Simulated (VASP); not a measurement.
# PtSeS in VASP: further runs

The runs below take PtSeS through single point, with PBE+D3(BJ).

Everything below comes from runs of VASP 6.6.1. Logs are shortened: lines on timing, memory, paths and dates and some standing lists are left out, and cuts for length are marked.

## Step 1: The cell of the first run

The cell holds a slab with vacuum, 6 atoms: a = 3.477 Å, b = 3.477 Å, c = 23.414 Å, α = 90.00°, β = 90.00°, γ = 120.00°.

The cell was built by a generator and needn't be a form met in nature.

## Step 2: Single point, PBE+D3(BJ) (upper layer slid by (2/6, 4/6) of the cell)

The input, INCAR:

```
SYSTEM = PtSeS
PREC = Accurate
ENCUT = 520
EDIFF = 1E-7
ISMEAR = 0
SIGMA = 0.1
LREAL = .False.
LASPH = .True.
NELM = 100
ALGO = Fast
ISIF = 2
LWAVE = .False.
LCHARG = .False.
LDIPOL = .True.
IDIPOL = 3
DIPOL = 0.5 0.5 0.395
GGA = PE
IVDW = 12
NBANDS = 31
```

The input, KPOINTS:

```
regular mesh
0
Gamma
  12 12 1
  0 0 0
```

The input, POSCAR:

```
PtSeS
1.0
    3.4773378628      0.0000000000      0.0000000000
   -1.7386689314      3.0114629267      0.0000000000
    0.0000000000      0.0000000000     23.4142535417
Pt S Se
2 2 2
Direct
    0.0000000000      0.0000000000      0.2618712729
    0.3333333333      0.6666666667      0.5367946977
    0.3333333333      0.6666666667      0.3184866328
    0.6666666667      1.3333333333      0.5934100576
    0.3333333333      0.6666666667      0.1921906241
    0.6666666667      1.3333333333      0.4671140488
```

Potentials or basis: VASP PAW PBE potentials, release 64 (Pt, S, Se).

The run is started by

```console
$ cat potpaw_PBE.64/Pt/POTCAR potpaw_PBE.64/S/POTCAR potpaw_PBE.64/Se/POTCAR > POTCAR
$ mpirun -np 1 vasp_std > vasp.out
```

OUTCAR:

```text
SYSTEM = PtSeS
   PREC = Accurate
   ENCUT = 520
   EDIFF = 1E-7
   ISMEAR = 0
   LREAL = .False.
   LASPH = .True.
   NELM = 100
   ISIF = 2
   GGA = PE
   IVDW = 12
 IVDW          = 12

 ion  position               nearest neighbor table
   1  0.000  0.000  0.262-   3 2.41   3 2.41   3 2.41   5 2.59   5 2.59   5 2.59
   2  0.333  0.667  0.537-   4 2.41   4 2.41   4 2.41   6 2.59   6 2.59   6 2.59
   3  0.333  0.667  0.318-   1 2.41   1 2.41   1 2.41
   4  0.667  0.333  0.593-   2 2.41   2 2.41   2 2.41
   5  0.333  0.667  0.192-   1 2.59   1 2.59   1 2.59
   6  0.667  0.333  0.467-   2 2.59   2 2.59   2 2.59

  LATTYP: Found a hexagonal cell.
 ALAT       =     3.4773378628
 C/A-ratio  =     6.7333846941

  Lattice vectors:

 A1 = (   3.4773378628,   0.0000000000,   0.0000000000)
 A2 = (  -1.7386689314,   3.0114629267,   0.0000000000)
 A3 = (   0.0000000000,   0.0000000000,  23.4142535417)

Analysis of symmetry for initial positions (statically):
=====================================================================
 Subroutine PRICEL returns:
 Original cell was already a primitive cell.

 Routine SETGRP: Setting up the symmetry group for a
 hexagonal supercell.

 Subroutine GETGRP returns: Found  6 space group operations
 (whereof  6 operations were pure point group operations)
 out of a pool of 24 trial point group operations.

The static configuration has the point symmetry C_3v.

Analysis of symmetry for dynamics (positions and initial velocities):
=====================================================================
 Subroutine PRICEL returns:
 Original cell was already a primitive cell.

 Routine SETGRP: Setting up the symmetry group for a
 hexagonal supercell.

 Subroutine GETGRP returns: Found  6 space group operations
 (whereof  6 operations were pure point group operations)
 out of a pool of 24 trial point group operations.

The dynamic configuration has the point symmetry C_3v.

 Subroutine INISYM returns: Found  6 space group operations
 (whereof  6 operations are pure point group operations),
 and found     1 'primitive' translations

----------------------------------------------------------------------------------------

                                     Primitive cell

  volume of cell :     245.1911

  direct lattice vectors                    reciprocal lattice vectors
     3.477337863  0.000000000  0.000000000     0.287576313  0.166032261  0.000000000
    -1.738668931  3.011462927  0.000000000     0.000000000  0.332064523  0.000000000
     0.000000000  0.000000000 23.414253542     0.000000000  0.000000000  0.042709028

  length of vectors
     3.477337863  3.477337863 23.414253542     0.332064523  0.332064523  0.042709028

  position of ions in fractional coordinates (direct lattice)
     0.000000000  0.000000000  0.261871273
     0.333333333  0.666666667  0.536794698
     0.333333333  0.666666667  0.318486633
     0.666666667  0.333333333  0.593410058
     0.333333333  0.666666667  0.192190624
     0.666666667  0.333333333  0.467114049

  ion indices of the primitive-cell ions
   primitive index   ion index
                 1           1
                 2           2
                 3           3
                 4           4
                 5           5
                 6           6

----------------------------------------------------------------------------------------

 KPOINTS: regular mesh

Automatic generation of k-mesh.
 Grid dimensions read from file:
 generate k-points for:   12   12    1

 Generating k-lattice:

  Cartesian coordinates                     Fractional coordinates (reciprocal lattice)
     0.023964693  0.013836022  0.000000000     0.083333333  0.000000000  0.000000000
     0.000000000  0.027672044  0.000000000     0.000000000  0.083333333  0.000000000
     0.000000000  0.000000000  0.042709028     0.000000000  0.000000000  1.000000000

  Length of vectors
     0.027672044  0.027672044  0.042709028

  Shift w.r.t. Gamma in fractional coordinates (k-lattice)
     0.000000000  0.000000000  0.000000000

 Subroutine IBZKPT returns following result:
 ===========================================

 Found     19 irreducible k-points:

 Following reciprocal coordinates:
            Coordinates               Weight
  0.000000  0.000000  0.000000      1.000000
  0.083333  0.000000  0.000000      6.000000
  0.166667  0.000000  0.000000      6.000000
  0.250000  0.000000  0.000000      6.000000
  0.333333  0.000000  0.000000      6.000000
  0.416667  0.000000  0.000000      6.000000
[... 11 lines left out ...]
  0.333333  0.250000  0.000000     12.000000
  0.333333  0.333333  0.000000      2.000000
   k-points           NKPTS =     19   k-points in BZ     NKDIM =     19   number of bands    NBANDS=     31
   number of dos      NEDOS =    301   number of ions     NIONS =      6
   total plane-waves  NPLWV = 141120
   dimension x,y,z NGX =    28 NGY =   28 NGZ =  180
   dimension x,y,z NGXF=    56 NGYF=   56 NGZF=  360
   ions per type =               2   2   2
   NGX,Y,Z   is equivalent  to a cutoff of  13.39, 13.39, 12.78 a.u.
   NGXF,Y,Z  is equivalent  to a cutoff of  26.77, 26.77, 25.56 a.u.
 SYSTEM =  PtSeS
   PREC   = accura    normal or accurate (medium, high low for compatibility)
   ISTART =      0    job   : 0-new  1-cont  2-samecut
   ICHARG =      2    charge: 1-file 2-atom 10-const
   ISPIN  =      1    spin polarized calculation?
   LNONCOLLINEAR =      F non collinear calculations
   LSORBIT =      F    spin-orbit coupling
   LASPH  =      T    aspherical Exc in radial PAW
   ENCUT  =  520.0 eV  38.22 Ry    6.18 a.u.   6.47  6.47 43.53*2*pi/ulx,y,z
   NELM   =    100;   NELMIN=  2; NELMDL= -5     # of ELM steps
   EDIFF  = 0.1E-06   stopping-criterion for ELM
   LREAL  =      F    real-space projection
   EDIFFG = 0.1E-05   stopping-criterion for IOM
   NSW    =      0    number of steps for IOM
   IBRION =     -1    ionic relax: 0-MD 1-quasi-New 2-CG
   NFREE  =      0    steps in history (QN), initial steepest desc. (CG)
   ISIF   =      2    stress and relaxation
   ISYM   =      2    0-nonsym 1-usesym 2-fastsym
   POTIM  = 0.5000    time-step for ionic-motion
   TEBEG  =    0.0;   TEEND  =   0.0 temperature during run
   PSTRESS=    0.0 pullay stress
   NELECT =      44.0000    total number of electrons
   NUPDOWN=      -1.0000    fix difference up-down
   EMIN   =  10.00;   EMAX   =-10.00  energy-range for DOS
   EFERMI =   0.00;   METHOD = LEGACY
   ISMEAR =     0;   SIGMA  =   0.10  broadening in eV -4-tet -1-fermi 0-gaus
   EFERMI_NEDOS =   21; number of points for ismear=-14 and -15
   IALGO  =     68    algorithm
   IMIX   =      4    mixing-type and parameters
     AMIX     =   0.40;   BMIX     =  1.00
     AMIX_MAG =   1.60;   BMIX_MAG =  1.00
  volume/ion in A,a.u.               =      40.87       275.77
  Fermi-wavevector in a.u.,A,eV,Ry     =   0.923402  1.744977 11.601297  0.852671
  Thomas-Fermi vector in A             =   2.049035
   LORBIT       =      0    0 simple, 1 ext, 2 COOP (PROOUT), +10 PAW based schemes
   GGA     = PE    functional components
   LHFCALC =     F    Hartree Fock is set to
   AEXX    =    0.0000 exact exchange contribution
   IVDW    =    12    specifies the selected vdW correction
   LEPSILON=     F    determine dielectric tensor
   LRPA    =     F    only Hartree local field effects (RPA)
 non-spin polarized calculation
 RMM-DIIS sequential band-by-band and
 Gauss-broadening in eV      SIGMA  =   0.10
  energy-cutoff  :      520.00
  volume of cell :      245.19
 maximum number of plane-waves:      6687
 NGX is ok and might be reduce to    28
   NGX = 13   NGY = 13   NGZ = 87

 dipolmoment           0.000000      0.000000     -0.003572 electrons x Angstroem

 number of electron      44.0000001 magnetization

 dipolmoment           0.000000      0.000000      0.017117 electrons x Angstroem

 Free energy of the ion-electron system (eV)
  ---------------------------------------------------
  ext. energy  EPLUGINS =         0.00000000
  ---------------------------------------------------
  free energy    TOTEN  =       -26.64995005 eV

  energy without entropy =      -26.63405334  energy(sigma->0) =      -26.64200169

 E-fermi :   0.6253     XC(G=0):  -5.7629

 val. band max:        0.5637454651   @ k =   0.2500   0.1667   0.0000
 cond. band min:       0.6424821521   @ k =   0.1667   0.0000   0.0000
 fundamental gap:      0.0787366870
 Fermi energy:         0.6253405166

 k-point     1 :       0.0000    0.0000    0.0000
  band No.  band energies     occupation
      1     -14.6801      2.00000
      2     -14.6226      2.00000
      3     -13.0827      2.00000
      4     -12.9862      2.00000
      5      -6.2834      2.00000
      6      -6.0060      2.00000
[... 23 lines left out ...]
     30       5.3140      0.00000
     31       6.3524      0.00000

 k-point     2 :       0.0833    0.0000    0.0000
  band No.  band energies     occupation
      1     -14.6057      2.00000
      2     -14.5485      2.00000
      3     -13.0470      2.00000
      4     -12.9532      2.00000
      5      -6.2000      2.00000
      6      -5.9256      2.00000
[... 23 lines left out ...]
     30       5.4338      0.00000
     31       6.4746      0.00000

 k-point     3 :       0.1667    0.0000    0.0000
  band No.  band energies     occupation
      1     -14.3942      2.00000
      2     -14.3379      2.00000
      3     -12.9462      2.00000
      4     -12.8605      2.00000
      5      -5.9847      2.00000
      6      -5.7278      2.00000
[... 533 lines left out ...]
     30       6.3910      0.00000
     31       8.2610      0.00000

 k-point    19 :       0.3333    0.3333    0.0000
  band No.  band energies     occupation
      1     -13.1739      2.00000
      2     -13.1261      2.00000
      3     -12.3400      2.00000
      4     -12.3351      2.00000
      5      -6.0095      2.00000
      6      -5.9596      2.00000
[... 23 lines left out ...]
     30       5.7402      0.00000
     31       8.8087      0.00000

------------------------ aborting loop because EDIFF is reached ----------------------------------------

 vacuum level on the upper side and lower side of the slab       (xc-potential included)         0.022        -0.272

 Edisp (eV)   -2.04521

 E8    (eV) :    -0.8764

  FORCE on cell =-STRESS in cart. coord.  units (eV):
  Direction    XX          YY          ZZ          XY          YZ          ZX
  --------------------------------------------------------------------------------------
  -------------------------------------------------------------------------------------
  Total      -0.11251    -0.11251    -1.35627     0.00000     0.00000     0.00000
  in kB      -0.73516    -0.73516    -8.86241     0.00000     0.00000     0.00000
  external pressure =       -3.44 kB  Pullay stress =        0.00 kB

 VOLUME and BASIS-vectors are now :
 -----------------------------------------------------------------------------
  energy-cutoff  :      520.00
  volume of cell :      245.19
      direct lattice vectors                 reciprocal lattice vectors
     3.477337863  0.000000000  0.000000000     0.287576313  0.166032261  0.000000000
    -1.738668931  3.011462927  0.000000000     0.000000000  0.332064523  0.000000000
     0.000000000  0.000000000 23.414253542     0.000000000  0.000000000  0.042709028

 POSITION                                       TOTAL-FORCE (eV/Angst)
 -----------------------------------------------------------------------------------
      0.00000      0.00000      6.13152        -0.000000      0.000000      0.325326
     -0.00000      2.00764     12.56865        -0.000000     -0.000000     -0.125075
     -0.00000      2.00764      7.45713         0.000000     -0.000000      0.020813
      1.73867      1.00382     13.89425        -0.000000      0.000000     -0.030135
     -0.00000      2.00764      4.50000         0.000000      0.000000     -0.098460
      1.73867      1.00382     10.93713        -0.000000      0.000000     -0.092470
 -----------------------------------------------------------------------------------
    total drift:                                0.000000     -0.000000     -0.000057

  FREE ENERGIE OF THE ION-ELECTRON SYSTEM (eV)
  ---------------------------------------------------
  free  energy   TOTEN  =       -28.6951589930 eV

  energy  without entropy=      -28.6792622829  energy(sigma->0) =      -28.68721064

 vacuum level on the upper side and lower side of the slab         5.549         5.246
```

Run time: 5.6 min. Hardware: 1 thread of Intel Xeon Platinum 8488C (Sapphire Rapids), shared host; peak memory 0.45 GiB.

Results:

```
Free energy                : -28.6952 eV
Largest force              : 0.325 eV/Å
Band gap on the k mesh     : none (metal or under the smearing width)
Dispersion energy per atom : -0.341 eV
```

Forces on the atoms (eV/Å):
```
Pt   0.000  0.000  0.325
Pt   0.000  0.000 -0.125
S    0.000  0.000  0.021
S    0.000  0.000 -0.030
Se   0.000  0.000 -0.098
Se   0.000  0.000 -0.092
```

Levels at points of the mesh, in eV from the Fermi level:
```tsv
k point	band 20	band 21	band 22	band 23	band 24	band 25
(0.00, 0.00, 0.00)	0.43	0.49	0.49	0.79	0.79	0.81
(0.50, 0.00, 0.00)	-2.03	-1.63	-1.58	0.73	0.98	1.21
```

The run has no spin-orbit coupling, so splittings on Pt are missing.

## Step 3: Single point, PBE+D3(BJ) (upper layer slid by (0/6, 3/6) of the cell)

The input, INCAR:

```
SYSTEM = PtSeS
ALGO = Fast ; DIPOL = 0.5 0.5 0.395
EDIFF = 1E-6 ; ENCUT = 520
GGA = PE ; IDIPOL = 3
ISIF = 2 ; ISMEAR = 0
IVDW = 12 ; LASPH = .True.
LCHARG = .False. ; LDIPOL = .True.
LREAL = .False. ; LWAVE = .False.
NBANDS = 31 ; NELM = 100
PREC = Accurate ; SIGMA = 0.1
```

The input, KPOINTS:

```
k-points
0
Gamma
  12 12 1
  0 0 0
```

The input, POSCAR:

```
PtSeS
1.0
    3.4773378628      0.0000000000      0.0000000000
   -1.7386689314      3.0114629267      0.0000000000
    0.0000000000      0.0000000000     23.4142535417
Pt S Se
2 2 2
Direct
    0.0000000000      0.0000000000      0.2618712729
    0.0000000000      0.5000000000      0.5367946977
    0.3333333333      0.6666666667      0.3184866328
    0.3333333333      1.1666666667      0.5934100576
    0.3333333333      0.6666666667      0.1921906241
    0.3333333333      1.1666666667      0.4671140488
```

Potentials or basis: VASP PAW PBE potentials, release 64 (Pt, S, Se).

The run is started by

```console
$ cat potpaw_PBE.64/Pt/POTCAR potpaw_PBE.64/S/POTCAR potpaw_PBE.64/Se/POTCAR > POTCAR
$ mpirun -np 1 vasp_std > vasp.out
```

OUTCAR:

```text
SYSTEM = PtSeS
   EDIFF = 1E-6
   ENCUT = 520
   GGA = PE
   ISIF = 2
   ISMEAR = 0
   IVDW = 12
   LASPH = .True.
   LREAL = .False.
   NELM = 100
   PREC = Accurate
 IVDW          = 12

 ion  position               nearest neighbor table
   1  0.000  0.000  0.262-   3 2.41   3 2.41   3 2.41   5 2.59   5 2.59   5 2.59
   2  0.000  0.500  0.537-   4 2.41   4 2.41   4 2.41   6 2.59   6 2.59   6 2.59
   3  0.333  0.667  0.318-   1 2.41   1 2.41   1 2.41
   4  0.333  0.167  0.593-   2 2.41   2 2.41   2 2.41
   5  0.333  0.667  0.192-   1 2.59   1 2.59   1 2.59
   6  0.333  0.167  0.467-   2 2.59   2 2.59   2 2.59

  LATTYP: Found a hexagonal cell.
 ALAT       =     3.4773378628
 C/A-ratio  =     6.7333846941

  Lattice vectors:

 A1 = (   3.4773378628,   0.0000000000,   0.0000000000)
 A2 = (  -1.7386689314,   3.0114629267,   0.0000000000)
 A3 = (   0.0000000000,   0.0000000000,  23.4142535417)

Analysis of symmetry for initial positions (statically):
=====================================================================
 Subroutine PRICEL returns:
 Original cell was already a primitive cell.

 Routine SETGRP: Setting up the symmetry group for a
 hexagonal supercell.

 Subroutine GETGRP returns: Found  2 space group operations
[... 193 lines left out ...]
      5      -6.2879      2.00000
      6      -6.0039      2.00000
[... 805 lines left out ...]
     30       6.7912      0.00000
     31       7.4398      0.00000

 [... further k-points ...]

------------------------ aborting loop because EDIFF is reached ----------------------------------------

 vacuum level on the upper side and lower side of the slab       (xc-potential included)        -0.084        -0.370

 Edisp (eV)   -2.04477

 E8    (eV) :    -0.8761

  FORCE on cell =-STRESS in cart. coord.  units (eV):
  Direction    XX          YY          ZZ          XY          YZ          ZX
  --------------------------------------------------------------------------------------
  -------------------------------------------------------------------------------------
  Total      -0.09169    -0.08917    -1.32420    -0.00218     0.00827     0.01432
  in kB      -0.59913    -0.58270    -8.65285    -0.01423     0.05403     0.09358
  external pressure =       -3.28 kB  Pullay stress =        0.00 kB

 VOLUME and BASIS-vectors are now :
 -----------------------------------------------------------------------------
  energy-cutoff  :      520.00
  volume of cell :      245.19
      direct lattice vectors                 reciprocal lattice vectors
     3.477337863  0.000000000  0.000000000     0.287576313  0.166032261  0.000000000
    -1.738668931  3.011462927  0.000000000     0.000000000  0.332064523  0.000000000
     0.000000000  0.000000000 23.414253542     0.000000000  0.000000000  0.042709028

 POSITION                                       TOTAL-FORCE (eV/Angst)
 -----------------------------------------------------------------------------------
      0.00000      0.00000      6.13152        -0.008544     -0.004933      0.317534
     -0.86933      1.50573     12.56865        -0.011143     -0.006433     -0.135399
     -0.00000      2.00764      7.45713        -0.000728     -0.000420      0.018911
      0.86933      0.50191     13.89425         0.009306      0.005373     -0.024309
     -0.00000      2.00764      4.50000         0.006049      0.003492     -0.096438
      0.86933      0.50191     10.93713         0.005059      0.002921     -0.080299
 -----------------------------------------------------------------------------------
    total drift:                               -0.000041     -0.000024     -0.000305

  FREE ENERGIE OF THE ION-ELECTRON SYSTEM (eV)
  ---------------------------------------------------
  free  energy   TOTEN  =       -28.6927280337 eV

  energy  without entropy=      -28.6767869281  energy(sigma->0) =      -28.68475748

 vacuum level on the upper side and lower side of the slab         5.482         5.186
```

OSZICAR:

```text
N       E                     dE             d eps       ncg     rms          rms(c)
DAV:   1     0.298907697124E+03    0.29891E+03   -0.17786E+04  2666   0.116E+03
DAV:   2    -0.127183160630E+01   -0.30018E+03   -0.28534E+03  3476   0.222E+02
DAV:   3    -0.275412045254E+02   -0.26269E+02   -0.25559E+02  3187   0.693E+01
[... 22 lines left out ...]
RMM:  26    -0.266479528514E+02   -0.22009E-05   -0.23761E-06  2236   0.549E-03    0.333E-03
RMM:  27    -0.266479544961E+02   -0.16446E-05   -0.57602E-07  1892   0.313E-03    0.353E-03
RMM:  28    -0.266479569371E+02   -0.24410E-05   -0.46452E-07  1903   0.256E-03    0.299E-03
RMM:  29    -0.266479584937E+02   -0.15566E-05   -0.19535E-07  1722   0.169E-03    0.220E-03
RMM:  30    -0.266479600026E+02   -0.15088E-05   -0.12373E-07  1378   0.138E-03    0.136E-03
RMM:  31    -0.266479605363E+02   -0.53369E-06   -0.26564E-08   854   0.100E-03
   1 F= -.28692728E+02 E0= -.28684757E+02  d E =-.159411E-01
```

stdout:

```text
POSCAR found type information on POSCAR PtS Se
 POSCAR found :  3 types and       6 ions
 scaLAPACK will be used
 LDA part: xc-table for (Slater+PW92), standard interpolation
 POSCAR, INCAR and KPOINTS ok, starting setup
 FFT: planning ... GRIDC
 FFT: planning ... GRID_SOFT
 FFT: planning ... GRID
 WAVECAR not read
 entering main loop
```

Run time: 11 min. Hardware: 1 thread of Intel Xeon Platinum 8488C (Sapphire Rapids), shared host; peak memory 0.6 GiB.

Results:

- Free energy: -28.6927 eV
- Largest force: 0.318 eV/Å
- Band gap on the k mesh: none (metal or under the smearing width)
- Dispersion energy per atom: -0.341 eV

Forces on the atoms (eV/Å):
```
Pt  -0.009 -0.005  0.318
Pt  -0.011 -0.006 -0.135
S   -0.001  0.000  0.019
S    0.009  0.005 -0.024
Se   0.006  0.003 -0.096
Se   0.005  0.003 -0.080
```

The run has no spin-orbit coupling, so splittings on Pt are missing.
